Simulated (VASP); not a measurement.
Output of a VASP run:

### OSZICAR
```
...
   1 F= -.17288397E+02 E0= -.17288397E+02  d E =-.172884E+02
       N       E                     dE             d eps       ncg     rms          rms(c)
DAV:   1    -0.172992471264E+02   -0.10850E-01   -0.53070E+00  1248   0.261E+01    0.535E-01
DAV:   2    -0.173119589602E+02   -0.12712E-01   -0.15620E-01  1352   0.426E+00    0.259E-01
DAV:   3    -0.173114387605E+02    0.52020E-03   -0.28558E-03  1912   0.497E-01    0.126E-01
DAV:   4    -0.173112416493E+02    0.19711E-03   -0.56842E-04  1624   0.260E-01    0.188E-02
DAV:   5    -0.173112500049E+02   -0.83556E-05   -0.80048E-05  1760   0.774E-02    0.112E-02
DAV:   6    -0.173112496473E+02    0.35757E-06   -0.28949E-06  1312   0.205E-02
   2 F= -.17311250E+02 E0= -.17311250E+02  d E =-.228525E-01
       N       E                     dE             d eps       ncg     rms          rms(c)
DAV:   1    -0.172764783711E+02    0.34772E-01   -0.21310E+01  1248   0.523E+01    0.107E+00
DAV:   2    -0.173302658450E+02   -0.53787E-01   -0.65191E-01  1360   0.855E+00    0.539E-01
DAV:   3    -0.173281817394E+02    0.20841E-02   -0.13947E-02  2008   0.106E+00    0.256E-01
DAV:   4    -0.173273797798E+02    0.80196E-03   -0.21524E-03  1576   0.498E-01    0.539E-02
DAV:   5    -0.173274012694E+02   -0.21490E-04   -0.38146E-04  1856   0.170E-01    0.225E-02
DAV:   6    -0.173273998959E+02    0.13734E-05   -0.18442E-05  1504   0.491E-02    0.944E-03
DAV:   7    -0.173274011285E+02   -0.12326E-05   -0.56227E-06  1680   0.236E-02    0.193E-03
DAV:   8    -0.173274011592E+02   -0.30729E-07   -0.16922E-07   784   0.445E-03
   3 F= -.17327401E+02 E0= -.17327401E+02  d E =-.390040E-01
       N       E                     dE             d eps       ncg     rms          rms(c)
DAV:   1    -0.173272749283E+02    0.12620E-03   -0.98238E-02  1248   0.356E+00    0.727E-02
DAV:   2    -0.173275069142E+02   -0.23199E-03   -0.28662E-03  1376   0.577E-01    0.343E-02
DAV:   3    -0.173274978897E+02    0.90245E-05   -0.47247E-05  1920   0.636E-02    0.171E-02
DAV:   4    -0.173274942709E+02    0.36187E-05   -0.99029E-06  1520   0.351E-02    0.213E-03
DAV:   5    -0.173274944324E+02   -0.16150E-06   -0.15212E-06  1368   0.108E-02
   4 F= -.17327494E+02 E0= -.17327494E+02  d E =-.390972E-01
       N       E                     dE             d eps       ncg     rms          rms(c)
DAV:   1    -0.173275054995E+02   -0.11229E-04   -0.26861E-01  1248   0.473E+00    0.518E-02
DAV:   2    -0.173279335223E+02   -0.42802E-03   -0.45570E-03  1432   0.653E-01    0.298E-02
DAV:   3    -0.173279177427E+02    0.15780E-04   -0.43185E-05  1752   0.644E-02    0.192E-02
DAV:   4    -0.173279057544E+02    0.11988E-04   -0.39738E-05  1728   0.731E-02    0.254E-03
DAV:   5    -0.173279065127E+02   -0.75825E-06   -0.74028E-06  1368   0.233E-02
   5 F= -.17327907E+02 E0= -.17327907E+02  d E =-.412080E-03
       N       E                     dE             d eps       ncg     rms          rms(c)
DAV:   1    -0.173275974590E+02    0.30830E-03   -0.30411E-01  1248   0.503E+00    0.554E-02
DAV:   2    -0.173280833114E+02   -0.48585E-03   -0.51702E-03  1424   0.695E-01    0.313E-02
DAV:   3    -0.173280657723E+02    0.17539E-04   -0.48871E-05  1760   0.684E-02    0.201E-02
DAV:   4    -0.173280525395E+02    0.13233E-04   -0.44141E-05  1720   0.769E-02    0.269E-03
DAV:   5    -0.173280533844E+02   -0.84495E-06   -0.81707E-06  1400   0.245E-02
   6 F= -.17328053E+02 E0= -.17328053E+02  d E =-.558952E-03
```

File OUTCAR:
```
------------------------ aborting loop because EDIFF is reached ----------------------------------------
  FORCE on cell =-STRESS in cart. coord.  units (eV):
  Direction    XX          YY          ZZ          XY          YZ          ZX
  --------------------------------------------------------------------------------------
  Total        0.6514531      0.6512884      0.6515182     -0.0017952      0.0000000      0.0000000
  in kB       25.6493157     25.6428331     25.6518792     -0.0706824      0.0000000      0.0000000
  external PRESSURE =      25.6480093 kB  Pullay stress =       0.0000000 kB
  volume of cell :       40.69
      direct lattice vectors                 reciprocal lattice vectors
     0.000000000  2.730000000  2.730000000    -0.183150183  0.183150183  0.183150183
     2.730000000  0.000000000  2.730000000     0.183150183 -0.183150183  0.183150183
     2.730000000  2.730000000  0.000000000     0.183150183  0.183150183 -0.183150183
 POSITION                                       TOTAL-FORCE (eV/Angst)
 -----------------------------------------------------------------------------------
      0.03878      2.74614      2.73000         0.008354      0.003987      0.000000
      1.40561      1.38193      1.36522        -0.004177     -0.001994     -0.001718
      4.13561      4.11193      4.09478        -0.004177     -0.001994      0.001718
 -----------------------------------------------------------------------------------
    total drift:                               -0.000336     -0.000673      0.000000
  FREE ENERGIE OF THE ION-ELECTRON SYSTEM (eV)
  ---------------------------------------------------
  free  energy   TOTEN  =       -17.3280533844 eV

  energy  without entropy=      -17.3280533844  energy(sigma->0) =      -17.32805338

 reached required accuracy - stopping structural energy minimisation
```
(Selected blocks of OUTCAR.)

**POSCAR**
```
CaF2
1
    0.0000000000     2.7300000000     2.7300000000
    2.7300000000     0.0000000000     2.7300000000
    2.7300000000     2.7300000000     0.0000000000
Ca F
1 2
Direct
 -0.0128205128   0.0128205128   0.0311355311
  0.2500000000   0.2500000000   0.2500000000
  0.7500000000   0.7500000000   0.7500000000
```

**Question.** Reconstruct the remaining input files.

**Answer.** One answer among several that fit: the input of the run itself, PBE GGA, plane waves, VASP's PBE PAW potentials (set 64).

**KPOINTS**
```
Automatic mesh
0
Gamma
5 5 5
0 0 0
```

**INCAR**
```
! general
SYSTEM = CaF2
PREC   = Accurate
ENCUT  = 520
LREAL  = F
LASPH  = T

! electronic loop
EDIFF  = 1E-6
NELM   = 100
ALGO   = Normal

! smearing
ISMEAR = 0
SIGMA  = 0.05

! functional
GGA    = PE

! ions
IBRION = 2
NSW    = 40
ISIF   = 2
EDIFFG = -0.01

! output
LWAVE  = F
LCHARG = F
```

POTCAR, in this order: Ca_sv F (PBE.64 set). Program: vasp_std.

The compound is CaF2 in the fluorite structure. In the starting cell atoms are displaced from their ideal sites. This run relaxes the ions in a fixed cell. Symmetry was kept, so distortions that lower it aren't found.
